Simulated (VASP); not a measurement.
All values below come from LDA (Ceperley-Alder, Perdew-Zunger), VASP's LDA PAW potentials (set 64) (plane waves; VASP).

VASP ran on this input.

KPOINTS:
```
Automatic
0
G
 8 8 8
0 0 0
```

File POSCAR:
```
MgSe
1.0
  0.0000000000   2.7300000000   2.7300000000
  2.7300000000   0.0000000000   2.7300000000
  2.7300000000   2.7300000000   0.0000000000
Mg Se
1 1
Cart
  0.0000000000   0.0000000000   0.0000000000
  2.7300000000   2.7300000000   2.7300000000
```

**INCAR**
```
! general
SYSTEM   =  MgSe
PREC     =  Accurate
ENCUT    =  520
LREAL    =  F
LASPH    =  T

! electronic loop
EDIFF    =  1E-6
NELM     =  100
ALGO     =  Normal
LMAXMIX  =  4

! smearing
ISMEAR   =  0
SIGMA    =  0.05

! ions
IBRION   =  2
NSW      =  60
ISIF     =  3
EDIFFG   =  -0.01

! output
LWAVE    =  F
LCHARG   =  F
```

POTCAR, in this order: Mg Se (LDA.64 set). Program: vasp_std.

Energy and stress use the plane-wave basis of the starting cell.

Predict the energy per atom (σ→0), volume per atom, band gap (on the k-mesh).

```yaml
energy per atom (σ→0): -4.301 eV/atom
band gap (on the k-mesh): 1.71 eV
volume_per_atom: 19.51 Å³/atom
```

**OSZICAR**
```
...
       N       E                     dE             d eps       ncg     rms          rms(c)
DAV:   1    -0.860324702996E+01   -0.24583E-02   -0.37437E-02   544   0.115E+00    0.231E-01
DAV:   2    -0.860165618213E+01    0.15908E-02   -0.39005E-03   480   0.324E-01    0.795E-02
DAV:   3    -0.860141573511E+01    0.24045E-03   -0.11655E-03   528   0.179E-01    0.433E-02
DAV:   4    -0.860140626122E+01    0.94739E-05   -0.10765E-05   512   0.265E-02    0.262E-02
DAV:   5    -0.860140252141E+01    0.37398E-05   -0.24996E-06   512   0.131E-02    0.445E-03
DAV:   6    -0.860140249598E+01    0.25427E-07   -0.15584E-08   240   0.116E-03
   3 F= -.86014025E+01 E0= -.86014025E+01  d E =-.147743E-01
```

The compound is MgSe in the rock salt structure. This run relaxes it. Symmetry was kept, so distortions that lower it aren't found.
